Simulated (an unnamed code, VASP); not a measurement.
## TiW2C3: VASP beside the unnamed code

Contents of INCAR:

```
SYSTEM = TiW2C3
PREC     = Accurate       ! precision mode
ENCUT    = 600            ! plane-wave cutoff, eV
EDIFF    = 1E-7           ! SCF threshold, eV
ISMEAR   = 0              ! smearing method
SIGMA    = 0.1            ! smearing width, eV
LREAL    = .False.        ! projectors in reciprocal space
LASPH    = .True.         ! aspherical terms in the spheres
NELM     = 80             ! most SCF steps
ALGO     = Normal         ! electronic algorithm
ISIF     = 3              ! what is computed and relaxed
LWAVE    = .False.        ! write WAVECAR
LCHARG   = .False.        ! write CHGCAR
GGA      = PE             ! functional
IBRION   = 2              ! ionic algorithm
NSW      = 90             ! ionic steps
EDIFFG   = -0.04          ! ionic threshold
```

The input KPOINTS:

```
regular mesh
0
Gamma
  6 6 2
  0 0 0
```

Contents of POSCAR:

```
TiW2C3
1.0
    3.4533673300      0.0000000000      0.0000000000
   -1.7266836700      2.9907038400      0.0000000000
    0.0000000000      0.0000000000      8.4589878600
Ti W C
1 2 3
Direct
    0.0000000000      0.0000000000      0.0000000000
    0.3333333300      0.6666666700      0.3333333300
    0.6666666700      0.3333333300      0.6666666700
    0.3333333300      0.6666666700      0.8333333300
    0.6666666700      0.3333333300      0.1666666700
    0.0000000000      0.0000000000      0.5000000000
```

Input for the unnamed code:

```yaml
crystal:
  lattice:
    - [3.45336733, 0.0, 0.0]
    - [-1.72668367, 2.99070384, 0.0]
    - [0.0, 0.0, 8.45898786]
  atoms:
    - { symbol: Ti, position: [0.0, 0.0, 0.0] }
    - { symbol: W, position: [0.33333333, 0.66666667, 0.33333333] }
    - { symbol: W, position: [0.66666667, 0.33333333, 0.66666667] }
    - { symbol: C, position: [0.33333333, 0.66666667, 0.83333333] }
    - { symbol: C, position: [0.66666667, 0.33333333, 0.16666667] }
    - { symbol: C, position: [0.0, 0.0, 0.5] }
basis:
  ecutwfc: 420
kpoints:
  mp_grid: { grid: [6, 6, 2] }
hamiltonian:
  xc: pbe
scf:
  occupations: { method: gaussian, width: 0.1 }
  lower_state_search: "off"
output:
  forces: true
  stress: true
  eigenvalues: true
relax:
  adjacent_minimum: "off"
  f_tol: 0.04
  max_steps: 70
  cell: { stress_tol: 0.4 }
```

Alike in both runs: task relaxation of cell and atoms; functional PBE; k mesh 6 × 6 × 2; occupations gaussian, width 0.1 eV; no spin polarisation.

```csv
,VASP,unnamed code
version,VASP 6.6.1,unnamed code
potentials or method,"VASP PAW PBE potentials, release 64 (Ti_sv, W_sv, C)","scalar-relativistic, plane waves, PAW"
plane-wave cutoff (eV),600,420
valence electrons in the cell,52,52
```

The unnamed code gave:

```
gap on the k mesh at the Fermi level, each at its own relaxed structure (eV) : none
relaxed volume (Å³/atom)                                                     : 10.35
relaxed cell length with the largest relative difference (Å)                 : 3.054
energy change over the relaxation (meV/atom)                                 : -962
```

Q: Which values does VASP return?

A: gap on the k mesh at the Fermi level, each at its own relaxed structure (eV): none; relaxed volume (Å³/atom): 10.37; relaxed cell length with the largest relative difference (Å): 3.057; energy change over the relaxation (meV/atom): -954.

A gap of «none» marks a metal or a gap that the smearing closes.

Caveats: the k mesh is coarse (spacing up to 0.37 Å⁻¹), so the values aren't converged; the volume moved by over 15 % (VASP). Spin-orbit coupling is left out, which matters for the levels of W.

Cost of the runs:

- unnamed code: 11 s of wall time on 1 thread of an Intel Xeon 6975P-C (Granite Rapids), started by `dft run input.yaml --threads 1 --pin off --max-ram 2560MiB --backend cpu --events-out ev --progress --plain --runs-dir out`.

Each run was timed once on a shared host, so it is rough. The unnamed code's time covers its whole relaxation, of 9 steps. The unnamed code was a development build.
